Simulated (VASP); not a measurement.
Input:

```xyz
2
Lattice="4.2090 0.0000 0.0000 0.0000 4.2090 0.0000 0.0000 0.0000 4.2090" Properties=species:S:1:pos:R:3 pbc="T T T"
Cs     0.0000     0.0000     0.0000
Cl     2.1045     2.1045     2.1045
```

Level of theory: PBE GGA, VASP's PBE PAW potentials (set 64) (plane waves; VASP 6.6.1). Numerical set-up: 480 eV cut-off, 6×6×6 Γ-centred mesh, Gaussian smearing of 0.050 eV, potentials Cs_sv Cl.

Each relaxation starts from this cell; other phases were not tried.

Question: The cell is relaxed at 2 GPa. What happens?

Answer: The volume per atom goes from 37.28 to 33.51 Å³ (-10.1 %), and the cell becomes a = 4.062 Å, b = 4.062 Å, c = 4.062 Å, α = 90.00°, β = 90.00°, γ = 90.00°, space group Pm-3m. The gap on the mesh goes from 4.99 to 5.35 eV.

Question: The cell is relaxed at 20 GPa. What happens?

Answer: The volume per atom goes from 37.28 to 23.89 Å³ (-35.9 %), and the cell becomes a = b = c = 3.629 Å, α = β = γ = 90.00°, space group Pm-3m. The gap on the mesh goes from 4.99 to 4.44 eV.

Failed runs are left out, and for metals the shear rows, which the mesh's noise covers.

The compound is CsCl in the CsCl type structure.
